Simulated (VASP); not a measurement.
These are r2SCAN+rVV10, VASP's PBE PAW potentials (set 64) (plane waves; VASP 6.6.1) values and carry that method's errors.

The input files of a VASP run:

### KPOINTS
```
Automatic mesh
0
Gamma
8 8 8
0 0 0
```

**POSCAR**
```
KF
1
    0.0000000000     2.6750000000     2.6750000000
    2.6750000000     0.0000000000     2.6750000000
    2.6750000000     2.6750000000     0.0000000000
K F
1 1
Direct
  0.0000000000   0.0000000000   0.0000000000
  0.5000000000   0.5000000000   0.5000000000
```

### INCAR
```
! general
SYSTEM    =  KF
PREC      =  Accurate
ENCUT     =  520   ! plane-wave cut-off (eV)
LREAL     =  F   ! projection in real space or not
LASPH     =  T   ! aspherical one-centre terms

! electronic loop
EDIFF     =  1E-6
NELM      =  100   ! most electronic steps
ALGO      =  Normal   ! blocked Davidson
LMIXTAU   =  T

! smearing
ISMEAR    =  0   ! Gaussian
SIGMA     =  0.05   ! width (eV)

! functional
METAGGA   =  R2SCAN
LUSE_VDW  =  T
BPARAM    =  11.95
CPARAM    =  0.0093

! ions
IBRION    =  2   ! conjugate gradients
NSW       =  60
ISIF      =  3   ! ions, shape and volume
EDIFFG    =  -0.01   ! ionic stop

! output
LWAVE     =  F
LCHARG    =  F
```

POTCAR, in this order: K_sv F (PBE.64 set). Program: vasp_std.

Output of the run:

**OUTCAR**
```
 ion  position               nearest neighbor table
   1  0.000  0.000  0.000-   2 2.67   2 2.67   2 2.67   2 2.67   2 2.67   2 2.67
   2  0.500  0.500  0.500-   1 2.67   1 2.67   1 2.67   1 2.67   1 2.67   1 2.67
  LATTYP: Found a face centered cubic cell.
 ALAT       =     5.3500000000
 Subroutine PRICEL returns:
 Original cell was already a primitive cell.
 Subroutine GETGRP returns: Found 48 space group operations
The static configuration has the point symmetry O_h .
The dynamic configuration has the point symmetry O_h .
 Subroutine INISYM returns: Found 48 space group operations
 Subroutine IBZKPT returns following result:
 Found     29 irreducible k-points:

 Following reciprocal coordinates:
            Coordinates               Weight
  0.000000  0.000000  0.000000      1.000000
  0.125000  0.000000  0.000000      8.000000
  0.250000  0.000000  0.000000      8.000000
  0.375000  0.000000  0.000000      8.000000
  0.500000  0.000000  0.000000      4.000000
  0.125000  0.125000  0.000000      6.000000
  0.250000  0.125000  0.000000     24.000000
  0.375000  0.125000  0.000000     24.000000
  0.500000  0.125000  0.000000     24.000000
 -0.375000  0.125000  0.000000     24.000000
 -0.250000  0.125000  0.000000     24.000000
 -0.125000  0.125000  0.000000     12.000000
  0.250000  0.250000  0.000000      6.000000
  0.375000  0.250000  0.000000     24.000000
  0.500000  0.250000  0.000000     24.000000
 -0.375000  0.250000  0.000000     24.000000
 -0.250000  0.250000  0.000000     12.000000
  0.375000  0.375000  0.000000      6.000000
  0.500000  0.375000  0.000000     24.000000
 -0.375000  0.375000  0.000000     12.000000
  0.500000  0.500000  0.000000      3.000000
  0.375000  0.250000  0.125000     24.000000
  0.500000  0.250000  0.125000     48.000000
 -0.375000  0.250000  0.125000     24.000000
  0.500000  0.375000  0.125000     24.000000
 -0.375000  0.375000  0.125000     48.000000
 -0.250000  0.375000  0.125000     24.000000
 -0.375000  0.500000  0.125000     12.000000
 -0.250000  0.500000  0.250000      6.000000
   k-points           NKPTS =     29   k-points in BZ     NKDIM =     29   number of bands    NBANDS=     12
   number of dos      NEDOS =    301   number of ions     NIONS =      2
   total plane-waves  NPLWV =  21952
   dimension x,y,z NGX =    28 NGY =   28 NGZ =   28
   dimension x,y,z NGXF=    56 NGYF=   56 NGZF=   56
   ions per type =               1   1
   PREC   = accura    normal or accurate (medium, high low for compatibility)
   ISTART =      0    job   : 0-new  1-cont  2-samecut
   ICHARG =      2    charge: 1-file 2-atom 10-const
   ISPIN  =      1    spin polarized calculation?
   LNONCOLLINEAR =      F non collinear calculations
   LSORBIT =      F    spin-orbit coupling
   INIWAV =      1    electr: 0-lowe 1-rand  2-diag
   ENCUT  =  520.0 eV  38.22 Ry    6.18 a.u.   7.03  7.03  7.03*2*pi/ulx,y,z
   NELM   =    100;   NELMIN=  2; NELMDL= -5     # of ELM steps
   EDIFF  = 0.1E-05   stopping-criterion for ELM
   LREAL  =      F    real-space projection
   NLSPLINE    = F    spline interpolate recip. space projectors
   LMAXMIX     =    2 max onsite mixed and CHGCAR
   VOSKOWN=      0    Vosko Wilk Nusair interpolation
   EDIFFG = -.1E-01   stopping-criterion for IOM
   NSW    =     60    number of steps for IOM
   NBLOCK =      1;   KBLOCK =     60    inner block; outer block
   IBRION =      2    ionic relax: 0-MD 1-quasi-New 2-CG
   NFREE  =      1    steps in history (QN), initial steepest desc. (CG)
   ISIF   =      3    stress and relaxation
   ISYM   =      2    0-nonsym 1-usesym 2-fastsym
   TEIN   =    0.0    initial temperature
   TEBEG  =    0.0;   TEEND  =   0.0 temperature during run
   SMASS  =  -3.00    Nose mass-parameter (am)
...
```

### OSZICAR
```
       N       E                     dE             d eps       ncg     rms          rms(c)
DAV:   1     0.107502515426E+03    0.10750E+03   -0.86350E+03   696   0.133E+03
DAV:   2    -0.154237356336E+02   -0.12293E+03   -0.11330E+03   904   0.342E+02
DAV:   3    -0.201863245715E+02   -0.47626E+01   -0.47382E+01   904   0.625E+01
DAV:   4    -0.203380119303E+02   -0.15169E+00   -0.15159E+00  1060   0.946E+00
DAV:   5    -0.203395219570E+02   -0.15100E-02   -0.15100E-02   880   0.114E+00    0.587E+00
DAV:   6    -0.147806741733E+02    0.55588E+01   -0.27478E+00   976   0.193E+01    0.227E+00
DAV:   7    -0.143968302799E+02    0.38384E+00   -0.81835E-01  1084   0.115E+01    0.178E+00
DAV:   8    -0.154456320075E+02   -0.10488E+01   -0.55724E-01  1024   0.955E+00    0.893E-01
DAV:   9    -0.140505611826E+02    0.13951E+01   -0.31625E-01   704   0.644E+00    0.671E-01
DAV:  10    -0.144471064807E+02   -0.39655E+00   -0.23689E-01   708   0.552E+00    0.190E-01
DAV:  11    -0.145054704753E+02   -0.58364E-01   -0.77542E-03  1148   0.104E+00    0.236E-01
DAV:  12    -0.144842551528E+02    0.21215E-01   -0.43928E-04   788   0.301E-01    0.238E-01
DAV:  13    -0.144346674939E+02    0.49588E-01   -0.22881E-02   708   0.228E+00    0.237E-01
DAV:  14    -0.144340831911E+02    0.58430E-03   -0.44948E-04   784   0.275E-01    0.213E-01
DAV:  15    -0.144344891322E+02   -0.40594E-03   -0.12831E-04   732   0.172E-01    0.199E-01
DAV:  16    -0.144347863486E+02   -0.29722E-03   -0.12952E-03   736   0.421E-01    0.121E-01
DAV:  17    -0.144349599757E+02   -0.17363E-03   -0.63672E-05   892   0.104E-01    0.106E-01
DAV:  18    -0.144349211618E+02    0.38814E-04   -0.81821E-05   844   0.925E-02    0.628E-02
DAV:  19    -0.144349390440E+02   -0.17882E-04   -0.33400E-05   740   0.790E-02    0.313E-02
DAV:  20    -0.144349582513E+02   -0.19207E-04   -0.12495E-05   744   0.358E-02    0.184E-02
DAV:  21    -0.144349634730E+02   -0.52218E-05   -0.37143E-06   864   0.221E-02    0.554E-03
DAV:  22    -0.144349639170E+02   -0.44399E-06   -0.38693E-07   528   0.805E-03
   1 F= -.14434964E+02 E0= -.14434964E+02  d E =-.144350E+02
       N       E                     dE             d eps       ncg     rms          rms(c)
DAV:   1    -0.145244256042E+02   -0.89462E-01   -0.18006E+00   696   0.163E+01    0.218E+00
DAV:   2    -0.144465028589E+02    0.77923E-01   -0.27999E-01   780   0.542E+00    0.564E-01
DAV:   3    -0.144396236784E+02    0.68792E-02   -0.12463E-02   948   0.146E+00    0.261E-01
DAV:   4    -0.144331088785E+02    0.65148E-02   -0.84371E-03  1036   0.121E+00    0.157E-01
DAV:   5    -0.144343101494E+02   -0.12013E-02   -0.97385E-03   744   0.148E+00    0.705E-02
DAV:   6    -0.144400648308E+02   -0.57547E-02   -0.51848E-03   696   0.103E+00    0.276E-02
DAV:   7    -0.144396937170E+02    0.37111E-03   -0.28744E-04   788   0.249E-01    0.122E-02
DAV:   8    -0.144403083316E+02   -0.61461E-03   -0.39376E-04   712   0.247E-01    0.155E-02
DAV:   9    -0.144405548898E+02   -0.24656E-03   -0.63599E-05   728   0.126E-01    0.504E-03
DAV:  10    -0.144405634393E+02   -0.85495E-05   -0.42758E-06   868   0.241E-02    0.811E-04
DAV:  11    -0.144405661340E+02   -0.26947E-05   -0.15313E-06   500   0.177E-02    0.776E-04
DAV:  12    -0.144405646776E+02    0.14565E-05   -0.32594E-07   488   0.737E-03    0.941E-04
DAV:  13    -0.144405649562E+02   -0.27860E-06   -0.14580E-07   396   0.514E-03
   2 F= -.14440565E+02 E0= -.14440565E+02  d E =-.560104E-02
       N       E                     dE             d eps       ncg     rms          rms(c)
DAV:   1    -0.144708910026E+02   -0.30326E-01   -0.63605E-01   696   0.970E+00    0.129E+00
DAV:   2    -0.144435694787E+02    0.27322E-01   -0.98107E-02   784   0.321E+00    0.334E-01
DAV:   3    -0.144412675315E+02    0.23019E-02   -0.44227E-03   956   0.872E-01    0.156E-01
DAV:   4    -0.144393260778E+02    0.19415E-02   -0.28524E-03  1032   0.701E-01    0.953E-02
DAV:   5    -0.144359332265E+02    0.33929E-02   -0.36671E-03   732   0.911E-01    0.428E-02
DAV:   6    -0.144413630554E+02   -0.54298E-02   -0.19897E-03   704   0.654E-01    0.152E-02
DAV:   7    -0.144411703148E+02    0.19274E-03   -0.92302E-05   748   0.144E-01    0.753E-03
DAV:   8    -0.144414168681E+02   -0.24655E-03   -0.19702E-04   708   0.177E-01    0.999E-03
DAV:   9    -0.144415100208E+02   -0.93153E-04   -0.34029E-05   720   0.812E-02    0.296E-03
DAV:  10    -0.144415101246E+02   -0.10385E-06   -0.89829E-07   648   0.123E-02
   3 F= -.14441510E+02 E0= -.14441510E+02  d E =-.654621E-02
```

File OUTCAR:
```
------------------------ aborting loop because EDIFF is reached ----------------------------------------
  FORCE on cell =-STRESS in cart. coord.  units (eV):
  Direction    XX          YY          ZZ          XY          YZ          ZX
  --------------------------------------------------------------------------------------
  Total       -0.0024504     -0.0024504     -0.0024504     -0.0000000      0.0000000     -0.0000000
  in kB       -0.1065937     -0.1065937     -0.1065937     -0.0000000      0.0000000     -0.0000000
  external PRESSURE =      -0.1065937 kB  Pullay stress =       0.0000000 kB
  volume of cell :       36.83
      direct lattice vectors                 reciprocal lattice vectors
     0.000000000  2.640773519  2.640773519    -0.189338463  0.189338463  0.189338463
     2.640773519 -0.000000000  2.640773519     0.189338463 -0.189338463  0.189338463
     2.640773519  2.640773519  0.000000000     0.189338463  0.189338463 -0.189338463
  FREE ENERGIE OF THE ION-ELECTRON SYSTEM (eV)
  ---------------------------------------------------
  free  energy   TOTEN  =       -14.4415101246 eV

  energy  without entropy=      -14.4415101246  energy(sigma->0) =      -14.44151012

 reached required accuracy - stopping structural energy minimisation
```
(Selected blocks of OUTCAR.)

CONTCAR:
```
KF
   1.00000000000000
     0.0000000000000000    2.6407735189356405    2.6407735189356405
     2.6407735189356405   -0.0000000000000000    2.6407735189356405
     2.6407735189356405    2.6407735189356405    0.0000000000000000
  K               F
     1     1
Direct
     0.0000000000000000    0.0000000000000000    0.0000000000000000
     0.5000000000000000    0.5000000000000000    0.5000000000000000
```

Energy and stress use the plane-wave basis of the starting cell.

The compound is KF in the rock salt structure. This run relaxes it. Symmetry was kept, so distortions that lower it aren't found.
